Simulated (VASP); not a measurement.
Computed with LDA (Ceperley-Alder, Perdew-Zunger), VASP's LDA PAW potentials (set 64) (plane waves; VASP).

VASP ran on this input.

File KPOINTS:
```
Automatic mesh
0
Gamma
16 16 9
0 0 0
```

**POSCAR**
```
VBr2
1
    3.7042904256     0.0000000000    -0.0000000000
   -1.8521452128     3.2080095274     0.0000000000
    0.0000000000    -0.0000000000     5.8163201929
V Br
1 2
Direct
  0.0000000000   0.0000000000   0.0000000000
  0.3333330000   0.6666670000   0.2422023939
  0.6666670000   0.3333330000   0.7577976061
```

**INCAR**
```
! general
SYSTEM   =  VBr2
PREC     =  Accurate
ENCUT    =  400
LREAL    =  .FALSE.   ! projection in real space or not
LASPH    =  .TRUE.   ! aspherical one-centre terms
NBANDS   =  54

! electronic loop
EDIFF    =  1E-7
NELM     =  100   ! most electronic steps
ALGO     =  Normal   ! blocked Davidson
LMAXMIX  =  4   ! l cut-off of mixed one-centre charges

! smearing
ISMEAR   =  0   ! Gaussian
SIGMA    =  0.01

! spin
ISPIN    =  2   ! spin-polarised

! output
LWAVE    =  .FALSE.
LCHARG   =  .FALSE.
LORBIT   =  10
NEDOS    =  1001

! other
LOPTICS  =  .TRUE.
CSHIFT   =  0.1
```

POTCAR, in this order: V_sv Br (LDA.64 set). Program: vasp_std. The INCAR's line for the spin-polarised start is left out here.

The run wrote:

**OUTCAR**
```
 ion  position               nearest neighbor table
   1  0.000  0.000  0.000-   2 2.56   3 2.56   2 2.56   3 2.56   3 2.56   2 2.56
   2  0.333  0.667  0.242-   1 2.56   1 2.56   1 2.56
   3  0.667  0.333  0.758-   1 2.56   1 2.56   1 2.56
  LATTYP: Found a hexagonal cell.
 ALAT       =     3.7042904256
 C/A-ratio  =     1.5701577157
 Subroutine PRICEL returns:
 Original cell was already a primitive cell.
 Subroutine GETGRP returns: Found 12 space group operations
The static configuration has the point symmetry D_3d.
The dynamic configuration has the point symmetry D_3d.
The overall configuration has the point symmetry D_3d.
 Subroutine INISYM returns: Found 12 space group operations
 Subroutine IBZKPT returns following result:
 Found    234 irreducible k-points:

 Following reciprocal coordinates:
            Coordinates               Weight
  0.000000  0.000000  0.000000      1.000000
  0.062500  0.000000  0.000000      6.000000
  0.125000  0.000000  0.000000      6.000000
  0.187500  0.000000  0.000000      6.000000
  0.250000  0.000000  0.000000      6.000000
  0.312500  0.000000  0.000000      6.000000
  0.375000  0.000000  0.000000      6.000000
  0.437500  0.000000  0.000000      6.000000
  0.500000  0.000000  0.000000      3.000000
  0.062500  0.062500  0.000000      6.000000
  0.125000  0.062500  0.000000     12.000000
  0.187500  0.062500  0.000000     12.000000
  0.250000  0.062500  0.000000     12.000000
  0.312500  0.062500  0.000000     12.000000
  0.375000  0.062500  0.000000     12.000000
  0.437500  0.062500  0.000000     12.000000
  0.125000  0.125000  0.000000      6.000000
  0.187500  0.125000  0.000000     12.000000
  0.250000  0.125000  0.000000     12.000000
  0.312500  0.125000  0.000000     12.000000
  0.375000  0.125000  0.000000     12.000000
  0.437500  0.125000  0.000000      6.000000
  0.187500  0.187500  0.000000      6.000000
  0.250000  0.187500  0.000000     12.000000
  0.312500  0.187500  0.000000     12.000000
  0.375000  0.187500  0.000000     12.000000
  0.250000  0.250000  0.000000      6.000000
  0.312500  0.250000  0.000000     12.000000
  0.375000  0.250000  0.000000      6.000000
  0.312500  0.312500  0.000000      6.000000
  0.000000  0.000000  0.111111      2.000000
  0.062500  0.000000  0.111111      6.000000
  0.000000  0.062500  0.111111      6.000000
  0.125000  0.000000  0.111111      6.000000
  0.000000  0.125000  0.111111      6.000000
  0.187500  0.000000  0.111111      6.000000
  0.000000  0.187500  0.111111      6.000000
  0.250000  0.000000  0.111111      6.000000
  0.000000  0.250000  0.111111      6.000000
  0.312500  0.000000  0.111111      6.000000
   k-points           NKPTS =    234   k-points in BZ     NKDIM =    234   number of bands    NBANDS=     54
   number of dos      NEDOS =   1001   number of ions     NIONS =      3
   total plane-waves  NPLWV =  23040
   dimension x,y,z NGX =    24 NGY =   24 NGZ =   40
   dimension x,y,z NGXF=    48 NGYF=   48 NGZF=   80
   ions per type =               1   2
   PREC   = accura    normal or accurate (medium, high low for compatibility)
   ISTART =      0    job   : 0-new  1-cont  2-samecut
   ICHARG =      2    charge: 1-file 2-atom 10-const
   ISPIN  =      2    spin polarized calculation?
   LNONCOLLINEAR =      F non collinear calculations
   LSORBIT =      F    spin-orbit coupling
   INIWAV =      1    electr: 0-lowe 1-rand  2-diag
   ENCUT  =  400.0 eV  29.40 Ry    5.42 a.u.   6.04  6.04  9.48*2*pi/ulx,y,z
   NELM   =    100;   NELMIN=  2; NELMDL= -5     # of ELM steps
   EDIFF  = 0.1E-06   stopping-criterion for ELM
...
```

**OSZICAR**
```
       N       E                     dE             d eps       ncg     rms          rms(c)
DAV:   1     0.227815661965E+03    0.22782E+03   -0.87663E+03 50816   0.384E+02
DAV:   2    -0.401052763641E+01   -0.23183E+03   -0.21514E+03 56544   0.151E+02
DAV:   3    -0.163552834876E+02   -0.12345E+02   -0.12106E+02 60060   0.376E+01
DAV:   4    -0.164361310848E+02   -0.80848E-01   -0.80811E-01 58854   0.314E+00
DAV:   5    -0.164365332481E+02   -0.40216E-03   -0.40216E-03 58494   0.222E-01    0.128E+01
DAV:   6    -0.162257894087E+02    0.21074E+00   -0.13945E+00 57744   0.636E+00    0.700E+00
DAV:   7    -0.162027354605E+02    0.23054E-01   -0.32373E-01 57304   0.278E+00    0.394E+00
DAV:   8    -0.162040942440E+02   -0.13588E-02   -0.27703E-02 59038   0.749E-01    0.152E+00
DAV:   9    -0.162003373794E+02    0.37569E-02   -0.10020E-02 57358   0.471E-01    0.513E-01
DAV:  10    -0.162004819421E+02   -0.14456E-03   -0.11233E-03 60978   0.148E-01    0.101E-01
DAV:  11    -0.162005003682E+02   -0.18426E-04   -0.18122E-04 56808   0.522E-02    0.425E-02
DAV:  12    -0.162005110144E+02   -0.10646E-04   -0.32078E-05 59920   0.179E-02    0.253E-02
DAV:  13    -0.162005125866E+02   -0.15722E-05   -0.11535E-06 57364   0.380E-03    0.129E-02
DAV:  14    -0.162005135779E+02   -0.99129E-06   -0.34004E-07 57646   0.246E-03    0.439E-03
DAV:  15    -0.162005135939E+02   -0.16000E-07   -0.64174E-08 52034   0.122E-03
   1 F= -.16200514E+02 E0= -.16200514E+02  d E =-.926061E-13  mag=     3.0000
 imaginary and real dielectric function
```

OUTCAR:
```
------------------------ aborting loop because EDIFF is reached ----------------------------------------
  FORCE on cell =-STRESS in cart. coord.  units (eV):
  Direction    XX          YY          ZZ          XY          YZ          ZX
  --------------------------------------------------------------------------------------
  Total        0.0204921      0.0204921     -0.0455092      0.0000000     -0.0000000      0.0000000
  in kB        0.4750166      0.4750165     -1.0549221      0.0000000     -0.0000000      0.0000000
  external PRESSURE =      -0.0349630 kB  Pullay stress =       0.0000000 kB
  volume of cell :       69.12
      direct lattice vectors                 reciprocal lattice vectors
     3.704290426  0.000000000  0.000000000     0.269957235  0.155859886  0.000000000
    -1.852145213  3.208009527  0.000000000     0.000000000  0.311719772  0.000000000
     0.000000000  0.000000000  5.816320193     0.000000000  0.000000000  0.171930012
 POSITION                                       TOTAL-FORCE (eV/Angst)
 -----------------------------------------------------------------------------------
      0.00000      0.00000      0.00000         0.000000      0.000000      0.000000
     -0.00000      2.13867      1.40873         0.000000     -0.000000     -0.007146
      1.85215      1.06934      4.40759        -0.000000      0.000000      0.007146
 -----------------------------------------------------------------------------------
    total drift:                                0.000000      0.000000      0.000000
  FREE ENERGIE OF THE ION-ELECTRON SYSTEM (eV)
  ---------------------------------------------------
  free  energy   TOTEN  =       -16.2005135939 eV

  energy  without entropy=      -16.2005135939  energy(sigma->0) =      -16.20051359

 total charge

# of ion       s       p       d       tot
------------------------------------------
    1        2.179   6.126   3.172  11.477
    2        1.610   3.259   0.035   4.904
    3        1.610   3.259   0.035   4.904
--------------------------------------------------
tot          5.398  12.645   3.242  21.285

 magnetization (x)

# of ion       s       p       d       tot
------------------------------------------
    1        0.027   0.016   2.550   2.594
    2       -0.001  -0.022   0.019  -0.004
    3       -0.001  -0.022   0.019  -0.004
--------------------------------------------------
tot          0.026  -0.028   2.588   2.586

 plasma frequency squared (from intraband transitions) (eV^2)
  --------------------------------------------------------------------------------------
       0.000       0.000       0.000
       0.000       0.000       0.000
       0.000       0.000       0.000

 plasma frequency squared (from interband transitions, int dw w eps(2)(w)) (eV^2)
  --------------------------------------------------------------------------------------
     410.488       0.000      -0.000       0.000       0.000      -0.000
      -0.000      -0.000     410.488       0.000      -0.000      -0.000
       0.000       0.000      -0.000       0.000     410.282       0.000
```
(Selected blocks of OUTCAR.)

The dielectric response may not be converged in the k-mesh; for small gaps it tends to come out too large. The run has a spin-polarised start. Other spin orders were not tried in this run.

The structure comes from a computed database's VBr2 entry (P-3m1); how it stands against other phases isn't given here. It was relaxed first, which changed the volume by -15 %.
